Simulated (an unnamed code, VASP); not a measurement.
# Ta2P2H2CO2 (Ta2C(OH)2 MXene under blue phosphorene, AC): VASP beside the unnamed code

Wanted: the spread between two codes on one cell, functional and k mesh. Of the first pair: The structure shown is the start of the unnamed-code relaxation below; VASP solves that cell, so the two are compared at the walk's first step.

Program: the unnamed code. Level of theory: plane waves, with VASP 6.6.1 beside it; PBE with D3(BJ). Results are calculated unless marked as measured.

## 1. Starting point

The cell holds 9 atoms: 2 H, 2 O, 2 Ta, 1 C and 2 P. Cell: a = 3.253 Å, b = 3.253 Å, c = 52.600 Å, α = 90.0°, β = 90.0°, γ = 120.0°. Vacuum lies along c.

## 2. The unnamed code: relaxation, PBE with D3(BJ)

The unnamed code runs on its default PAW (the set named soft_2) files.

The two programs are compared at the cell with which this relaxation starts, whose forces are those of its first step.

The input, input.yaml:

```yaml
crystal:
  lattice:
    - [3.25304, 0.0, 0.0]
    - [-1.62652, 2.8172152795, 0.0]
    - [0.0, 0.0, 52.599675611]
  atoms:
    - { symbol: H, position: [0.3333333333, 0.6666666667, 0.3973408535] }
    - { symbol: O, position: [0.3333333333, 0.6666666667, 0.4159721471] }
    - { symbol: Ta, position: [0.6666666667, 0.3333333333, 0.437871761] }
    - { symbol: C, position: [0.0, 0.0, 0.4620720094] }
    - { symbol: Ta, position: [0.3333333333, 0.6666666667, 0.4862722579] }
    - { symbol: O, position: [0.6666666667, 0.3333333333, 0.5081718718] }
    - { symbol: H, position: [0.6666666667, 0.3333333333, 0.5268031654] }
    - { symbol: P, position: [0.3333333333, 0.6666666667, 0.5790848567] }
    - { symbol: P, position: [0.0, 0.0, 0.6026591465] }
  periodic: [true, true, false]
kpoints:
  mp_grid: { grid: [12, 12, 1] }
hamiltonian:
  xc: pbe
  dispersion: d3bj
scf:
  occupations: { method: fermi_dirac, width: 0.05 }
  convergence: { dr2_threshold: 1.0e-09 }
relax:
  f_tol: 0.004
  max_steps: 90
  cell: {}
output:
  write_potential: true
  write_density: true
  volumetric_format: npy
```

The run is started by

```bash
$ dft run input.yaml --threads 4 --pin off --max-ram 6144MiB --backend cpu --events-out ev --progress --plain --runs-dir out
```

Numbers of over 12 decimals in the logs are rounded to 6 here.

Output:

```text
Warning: relax.cell: scf.convergence.dr2_threshold = 1e-9 eV is looser than the 2.08031636689e-10 eV advised for a relaxation that steers and ends on the stress (1e-10 eV for each atom of the cell: 9, times the square of relax.cell.stress_2d_tol = 0.05 N/m over 20.8 Å (the atoms' height at the walk's start and 5 Å past either face), 2.404e-2 GPa, over a crystal's default 0.05). What an SCF threshold leaves in a stress goes as its square root, and in the free energy as the threshold itself, and one threshold admits the most on a small cell: [figures from the program's tests cut] Set scf.convergence.dr2_threshold to 2.08031636689e-10 eV or tighter. [rest of the remark cut]
Engine: dft, aarch64-unknown-linux-gnu
Pseudopotentials: kind: paw
Pseudopotential: H, paw, valence charge 1, recommended cutoff 420 eV (normal), H.paw
Pseudopotential: O, paw, valence charge 6, recommended cutoff 420 eV (normal), O.paw
Pseudopotential: Ta, paw, valence charge 13, recommended cutoff 420 eV (normal), Ta.paw
Pseudopotential: C, paw, valence charge 4, recommended cutoff 420 eV (normal), C.paw
Pseudopotential: P, paw, valence charge 5, recommended cutoff 420 eV (normal), P.paw
Functional definition: PBE
  parameter kappa = 0.804
  parameter beta = 0.066725
  exchange = pbe_x(kappa = kappa, mu = beta*pi^2/3)
  correlation = pbe_c(beta = beta)
Crystal: 9 atoms, lattice volume = 482.050 Å³
Basis set: ecut = 420 eV, 9607 PW (Γ), exchange–correlation on 48×48×720 points (8 copies of the dense FFT grid, shifted against one another)
Bands: 36, of which v1, the nominal top of the filled ones, is band 27 counted from 1 (26 counted from 0)
Symmetry: 6 space group operations
Space group: P3m1 (ITA 156), of the structure as read, at distance tolerance 7.8e-5 Å
k-points: 19 of 144 (time reversal used)
Non-local potential: H, projectors of the file, l = 0: 2, l = 1: 1
Non-local potential: O, projectors of the file, l = 0: 2, l = 1: 2, l = 2: 1
Non-local potential: Ta, projectors of the file, l = 0: 3, l = 1: 2, l = 2: 2, l = 3: 1
Non-local potential: C, projectors of the file, l = 0: 2, l = 1: 2, l = 2: 1
Non-local potential: P, projectors of the file, l = 0: 2, l = 1: 2, l = 2: 2
PAW form: soft (Blöchl's): semilocal exchange-correlation on the pseudo side does not see the compensation charge
PAW one-centre angular grid: H, 110 points (default); XC on 64 Gauss nodes
PAW one-centre angular grid: O, 110 points (default); XC on 64 Gauss nodes
PAW one-centre angular grid: Ta, 590 points (default); XC on 64 Gauss nodes
PAW one-centre angular grid: C, 110 points (default); XC on 64 Gauss nodes
PAW one-centre angular grid: P, 110 points (default); XC on 64 Gauss nodes
Initial density: superposition of atomic densities (neutral atoms: chi_scale 0, normalization atom), corrected by the library's trained network
Initial wavefunctions: pseudopotential atomic-orbital guess
Functional: x = pbe(κ = 0.804, μ = 0.219515), c = pbe(β = 0.066725)
SCF iter   1: F=—  HF=-22796.427186 eV  |F-HF|=—  |Δ(HF+E_count)|=         —  Δρ=4.69e-3  dr2=1.56e0  ethr=1.77e-3  ⟨swp⟩=15.0  Hψ=5264  notcnv=0  defer=1
preconditioner: auto → LDOS  [metal: Δε(μ)=0.050 eV  Ē_g=8.671 eV  σ=0.050 eV  W_gap=0.24  n_scr=30 (ndim 8)  ℏωp=9.9 eV  f_vac=0.730  D(μ)=2.63/eV (n_scr^D=16)  β→1.0]
SCF iter   2: F=—  HF=-22796.346516 eV  |F-HF|=—  |Δ(HF+E_count)|=   8.07e-2  Δρ=4.06e-3  dr2=4.85e-1  ethr=1.77e-3  ⟨swp⟩=4.6  Hψ=1657  notcnv=0  defer=23
SCF iter   3: F=—  HF=-22796.299616 eV  |F-HF|=—  |Δ(HF+E_count)|=   4.69e-2  Δρ=9.62e-4  dr2=1.12e-1  ethr=8.98e-4  ⟨swp⟩=3.8  Hψ=1289  notcnv=0  defer=23
SCF iter   4: F=—  HF=-22796.298762 eV  |F-HF|=—  |Δ(HF+E_count)|=   8.54e-4  Δρ=8.83e-4  dr2=3.97e-2  ethr=2.07e-4  ⟨swp⟩=3.5  Hψ=1216  notcnv=0  defer=18
SCF iter   5: F=—  HF=-22796.295287 eV  |F-HF|=—  |Δ(HF+E_count)|=   3.48e-3  Δρ=3.30e-4  dr2=8.19e-3  ethr=7.36e-5  ⟨swp⟩=2.6  Hψ=972  notcnv=0  defer=18
SCF iter   6: F=—  HF=-22796.295348 eV  |F-HF|=—  |Δ(HF+E_count)|=   6.17e-5  Δρ=3.65e-4  dr2=1.91e-3  ethr=1.52e-5  ⟨swp⟩=3.1  Hψ=1298  notcnv=0  defer=18
SCF iter   7: F=—  HF=-22796.295053 eV  |F-HF|=—  |Δ(HF+E_count)|=   2.96e-4  Δρ=1.33e-4  dr2=2.66e-4  ethr=3.53e-6  ⟨swp⟩=3.1  Hψ=1128  notcnv=0  defer=18
SCF iter   8: F=—  HF=-22796.295040 eV  |F-HF|=—  |Δ(HF+E_count)|=   1.25e-5  Δρ=6.23e-5  dr2=6.08e-5  ethr=4.93e-7  ⟨swp⟩=3.1  Hψ=1391  notcnv=0  defer=18
[...]
SCF 11 converged in 7 iterations: F = -22797.668609 eV  dr2 = 1.81e-10
relax step  11: F+E_penalty+E_count = -22797.66860912 eV  Δ(F+E_penalty+E_count) = -2.413e-4 eV  max|allowed force component| = 3.230e-3 eV/Å  Δτ_max = 0.0012 Å  P = -0.012 N/m  Ω = 467.301 Å³  energy of the carried Pulay correction = +2.073e-4 eV  fix = [c, alpha, beta]  reactions: c -0.000 N/m  (7 SCF iters, accepted)
iter 1 solved again at ethr=1.28e-7 eV; its pass at ethr=3.10e-3 eV (dr2=6.92e-5 eV) is discarded
SCF iter   1: F=—  HF=-22797.668498 eV  |F-HF|=—  |Δ(HF+E_count)|=         —  Δρ=2.37e-6  dr2=5.37e-9  ethr=1.28e-7  ⟨swp⟩=7.1  Hψ=9033  notcnv=0
eigensolver tolerance schedule: the retry pair's looser diagonalisation over-reported the residual by 12866.56 of it (diagonalisation noise at 1.13 of the residual, at the tolerance the schedule requests for it); recorded, not acted on — ethr = c·dr2/N_el stays at c = 1.0e-1
preconditioner: auto → LDOS  [metal: Δε(μ)=0.084 eV  Ē_g=8.975 eV  σ=0.050 eV  W_gap=0.38  n_scr=30 (ndim 8)  ℏωp=10.0 eV  f_vac=0.747  D(μ)=2.35/eV (n_scr^D=14)  β→1.0]
SCF iter   2: F=—  HF=-22797.668412 eV  |F-HF|=—  |Δ(HF+E_count)|=   8.54e-5  Δρ=7.93e-7  dr2=3.92e-9  ethr=9.95e-12  ⟨swp⟩=6.7  Hψ=2970  notcnv=0
SCF iter   3: F=-22797.668412 eV  HF=-22797.668412 eV  |F-HF|=5.20e-10  |Δ(HF+E_count)|=  6.33e-10  Δρ=3.03e-7  dr2=3.18e-10  ethr=1.85e-12  ⟨swp⟩=19.6  Hψ=7564  notcnv=0
SCF 12 converged in 3 iterations: F = -22797.668412 eV  dr2 = 3.18e-10
relax step  12: F+E_penalty+E_count = -22797.66841244 eV  Δ(F+E_penalty+E_count) = +1.967e-4 eV  max|allowed force component| = 3.225e-3 eV/Å  Δτ_max = 0.0000 Å  P = -0.014 N/m  Ω = 467.301 Å³  fix = [c, alpha, beta]  reactions: c -0.000 N/m  stress off target by 1.45e-2 N/m on what of the cell is left free  SCF on the basis re-selected at this cell (its energy is not comparable with the rows above)  (3 SCF iters)
basis re-selected at this cell: Δ(F+E_penalty+E_count) = +1.967e-4 eV, ΔP = -0.002 N/m vs the last step (what re-selecting the basis moved, of the pressure what is left beyond the Pulay correction that the steps carried, after the strain that the cell walked since its last selection, with what the two solves' SCF thresholds leave and, on support functions, any second-order correction that the steps lacked; it is no m [...]
WARN: The output density's exchange-correlation potential varies sharply where the density is thin. Do not read a vacuum level from v_tot or v_xc, or from such a field of the output density. On a cell that repeats whose density bears no net charge and no dipole along the vacuum's axis use v_es (v_loc + v_h of the components); under efield.dipole_correction with no amplitude use v_es + v_field, which holds any externa [...]
SCF converged after 3 iterations
Free energy (F): -22797.668412 eV
Harris-Foulkes:  -22797.668412 eV  (|F-HF|=5.20e-10)
Internal energy: -22797.648569 eV  (E = F + TS)
E sigma→0 (E₀):  -22797.658491 eV
Entropy (-TS):   -0.019844 eV (-2.205 meV/atom)
Fermi energy:    -3.366107 eV
--- Per-component energies (eV) ---
  E_band       = -1206.381955
  E_kinetic    = 1346.268352
  E_local      = -298146.540851  (includes V_loc(G=0)·N_el)
  E_nonlocal   = 224.183735
  E_hartree    = 148247.210085
  E_xc         = -774.566747
  E_vxc        = -802.156036  (∫ρ·V_xc dr)
  E_paw        = -18349.970404  (= ΣΔE_a)
  E_vpaw       = -322.557375  (= ΣTr[D̂ρ^β])
  E_aug_tail   = 0.002894  (compensation charges beyond the density's cutoff)
  E_ewald      = 144657.771810
  E_disp       = -2.007445  (pairwise vdW)
  E_smearing   = -0.019844  (= −TS)
  E_closure    = -0.000000  (closes the sum)
  Σ components = -22797.668412   (vs F -22797.668412, Δ=0.00e0)
--- Forces (eV/Å), atoms counted from 1 ---
  atom   1  H      0.00000000    -0.00000000     0.00078353
  atom   2  O     -0.00000000    -0.00000000    -0.00061393
  atom   3  Ta     0.00000000     0.00000000    -0.00322464
  atom   4  C     -0.00000000    -0.00000000     0.00011595
  atom   5  Ta    -0.00000000    -0.00000000     0.00262792
  atom   6  O      0.00000000     0.00000000    -0.00024047
  atom   7  H      0.00000000     0.00000000    -0.00004023
  atom   8  P     -0.00000000    -0.00000000     0.00017234
  atom   9  P      0.00000000     0.00000000     0.00041864
  max |Σ_I F_I| component: 8.90e-7 eV/Å
--- 2D stress c σ (N/m, compression-positive) ---
       -0.014481       0.000000      -0.000000
        0.000000      -0.014481      -0.000000
       -0.000000      -0.000000      -0.000000
  P = ½ c Tr σ = -0.0145 N/m
--- Band table (eV; the first three rows and the last of 19) ---
  k-point 0: bands = [... 23 lower, -5.1472, -5.1472, -4.8703, -4.8703, -3.9827, -3.6045, -2.3336, -1.4954, ... 5 higher]
  k-point 1: bands = [... 23 lower, -6.0564, -5.4230, -5.0575, -4.6720, -3.9088, -3.4640, -2.0001, -1.6998, ... 5 higher]
  k-point 2: bands = [... 23 lower, -6.0088, -5.9086, -5.5428, -4.1605, -3.7048, -3.1024, -2.2139, -1.8870, ... 5 higher]
  k-point 18: bands = [... 23 lower, -7.2858, -7.1035, -3.9548, -3.8393, -3.8157, -3.3948, -1.2564, -1.0124, ... 5 higher]
  the weakly bound empty levels are not read free of the cell's end (no_gap_told)
--- Relaxed structure (10 steps of the walk, 10 accepted, 2 SCFs on fresh bases) ---
  F+E_penalty+E_count = -22797.66841244 eV   max|allowed force component| = 3.225e-3 eV/Å   (the final SCF, on the basis selected at the relaxed cell)
  cell:  # Å, volume = 467.3009 Å³
    - [3.202886, 0, 0]
    - [-1.601443, 2.773780, 0]
    - [0, 0, 52.599675611]
  atoms:
    - { symbol: H, position: [0.333333, 0.666667, 0.400071] }
    - { symbol: O, position: [0.333333, 0.666667, 0.418666] }
    - { symbol: Ta, position: [0.666667, 0.333333, 0.444640] }
    - { symbol: C, position: [-1.8503717076816678e-17, -2.101656754394894e-17, 0.465570] }
    - { symbol: Ta, position: [0.333333, 0.666667, 0.486791] }
    - { symbol: O, position: [0.666667, 0.333333, 0.511491] }
    - { symbol: H, position: [0.666667, 0.333333, 0.530293] }
    - { symbol: P, position: [0.333333, 0.666667, 0.567578] }
    - { symbol: P, position: [-1.8503717076816678e-17, -2.101656754394894e-17, 0.591149] }
```

It took 1.7 min on 4 threads of Arm Neoverse V2, shared host; peak memory 0.97 GiB.

In the SCF lines HF is the Harris–Foulkes energy and dr2 the Hartree energy of the density residual, in eV; the loop may stop once dr2 is under the threshold and the program's other checks hold. Hψ counts applications of the Hamiltonian.

(Part 1 of 2 ends here.)

[Lines on the potential files, build, host, timing and source positions are cut from VASP's logs without a mark.]

[Logs are printed without paths, hosts, clocks, repeated set-up lines and the standing remarks that a program may print on its own settings, such as how far it seeks lower states.]

[Hosts, paths, dates, database ids (printed as entryN), source tags and the programs' standing remarks are cut or masked in the printed files.]

[VASP runs that did not converge can be left out without a line of their own.]
